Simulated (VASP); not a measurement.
# Settings for H₂Se: nudged elastic band

H₂Se, molecule in box, 3 atoms in the cell. PBE, nudged elastic band; PAW potentials Se, H (PBE set). VASP 6.6.1.

Wanted: barrier within 0.02 eV.

Path: H2Se through the linear form.

The series start from Moving images: 3; Force threshold EDIFFG (eV/Å): -0.05; Optimiser of the band: quasi-Newton, POTIM 0.3; Spring constant SPRING: -5; First guess of the path: IDPP. Each series keeps the choices made before it, and each single choice may use up half of a tolerance. Times cover all steps of a run.

## Moving images

| Moving images | Barrier (eV) |
|---|---|
| 1 | 3.231 |
| 3 | 3.231 |
| 5 | 3.231 |
| 7 (reference) | 3.231 |

Chosen: 1, the loosest value from which every tighter one stays within half of the tolerance.

## Force threshold EDIFFG (eV/Å)

| Force threshold EDIFFG (eV/Å) | Barrier (eV) | Time (s) |
|---|---|---|
| -0.3 | 3.235 | 14 |
| -0.1 | 3.231 | 16 |
| -0.05 | 3.231 | 17 |
| -0.02 (reference) | 3.231 | 18 |

Chosen: -0.3.

## Optimiser of the band

| Optimiser of the band | Barrier (eV) | Time (s) |
|---|---|---|
| quasi-Newton, POTIM 0.3 | 3.235 | 14 |
| quasi-Newton, POTIM 0.5 | 3.231 | 15 |
| quasi-Newton, POTIM 0.3, 2 steps kept | 3.235 | 15 |
| velocity quench, POTIM 0.1 | 3.231 | 17 |
| damped dynamics, POTIM 0.2, SMASS 0.8 | 3.235 | 15 |
| damped dynamics, POTIM 0.1, SMASS 2 (steepest descent) | 3.235 | 17 |

Chosen: quasi-Newton, POTIM 0.3; no other choice that stays within half of the tolerance saves 30 % of the time.

## Spring constant SPRING

| Spring constant SPRING | Barrier (eV) | Time (s) |
|---|---|---|
| -5 | 3.235 | 14 |
| -1 | 3.235 | 15 |
| -15 | 3.235 | 15 |
| 0 | 3.235 | 15 |

Chosen: -5.

## First guess of the path

| First guess of the path | Barrier (eV) | Time (s) |
|---|---|---|
| IDPP | 3.235 | 14 |
| linear | 3.235 | 15 |
| linear, without the guessed midpoint | no result | 92 |

Chosen: IDPP.

## All choices together

| Input | Barrier (eV) |
|---|---|
| conjugate gradient (naive) | 3.231 |
| chosen settings | 3.235 |
| reference settings throughout | 3.231 |

The tolerance is met.

## The input

INCAR.step1:
```
PREC = Normal
ENCUT = 250
EDIFF = 1E-6
ISMEAR = 0
SIGMA = 0.01
ISYM = 0
LREAL = False
LASPH = True
NELM = 100
ALGO = Normal
LWAVE = False
LCHARG = False
IBRION = 2
NSW = 100
ISIF = 2
EDIFFG = -0.02
POTIM = 0.5
```

INCAR.step3, as INCAR.step1 but for:
```
- IBRION = 2
- ISIF = 2
- EDIFFG = -0.02
- POTIM = 0.5
+ IBRION = 1
+ POTIM = 0.3
+ EDIFFG = -0.3
+ SPRING = -5
+ IMAGES = 1
```

KPOINTS:
```
k-points
0
Gamma
  1 1 1
```

00/POSCAR:
```
H2Se
1.0
    9.0000000000      0.0000000000      0.0000000000
    0.0000000000      6.5000000000      0.0000000000
    0.0000000000      0.0000000000      9.0000000000
Se H
1 2
Direct
    0.4999999999      0.4999999999      0.4223175555
    0.6170642056      0.5000000001      0.5388412198
    0.3829357945      0.5000000000      0.5388412247
```

01/POSCAR:
```
H2Se
1.0
    9.0000000000      0.0000000000      0.0000000000
    0.0000000000      6.5000000000      0.0000000000
    0.0000000000      0.0000000000      9.0000000000
Se H
1 2
Direct
    0.5000000000      0.5000000000      0.5000000000
    0.6633333333      0.5000000000      0.5000000000
    0.3366666667      0.5000000000      0.5000000000
```

02/POSCAR:
```
H2Se
1.0
    9.0000000000      0.0000000000      0.0000000000
    0.0000000000      6.5000000000      0.0000000000
    0.0000000000      0.0000000000      9.0000000000
Se H
1 2
Direct
    0.5000000001      0.5000000000      0.5776824447
    0.6170642058      0.5000000000      0.4611587750
    0.3829357942      0.5000000000      0.4611587802
```

POSCAR.step1:
```
H2Se
1.0
    9.0000000000      0.0000000000      0.0000000000
    0.0000000000      6.5000000000      0.0000000000
    0.0000000000      0.0000000000      9.0000000000
Se H
1 2
Direct
    0.5000000000      0.5000000000      0.4236787690
    0.6164975734      0.5000000000      0.5381606155
    0.3835024266      0.5000000000      0.5381606155
```

POSCAR.step2:
```
H2Se
1.0
    9.0000000000      0.0000000000      0.0000000000
    0.0000000000      6.5000000000      0.0000000000
    0.0000000000      0.0000000000      9.0000000000
Se H
1 2
Direct
    0.5000000000      0.5000000000      0.5763212310
    0.6164975734      0.5000000000      0.4618393845
    0.3835024266      0.5000000000      0.4618393845
```

Commands (each step's output is kept before the next begins):
```
cat potpaw_PBE.64/Se/POTCAR potpaw_PBE.64/H/POTCAR > POTCAR
cp INCAR.step1 INCAR
cp POSCAR.step1 POSCAR
mpirun -np 2 vasp_gam > vasp.out
cp POSCAR.step2 POSCAR
mpirun -np 2 vasp_gam > vasp.out
# 00 and 02 hold the relaxed ends; the images between are interpolated (pair-distance (IDPP), through a guessed midpoint)
cp INCAR.step3 INCAR
mpirun -np 1 vasp_gam > vasp.out
```

The naive input happens to agree within the tolerance here, in 20 s.

Limits: a single image in the middle can't show two humps with a dip between them, and says nothing of the springs.

The chosen input took VASP 6.6.1 14 s on 2 cores (Intel Xeon 6975P-C (Granite Rapids)), a shared host.
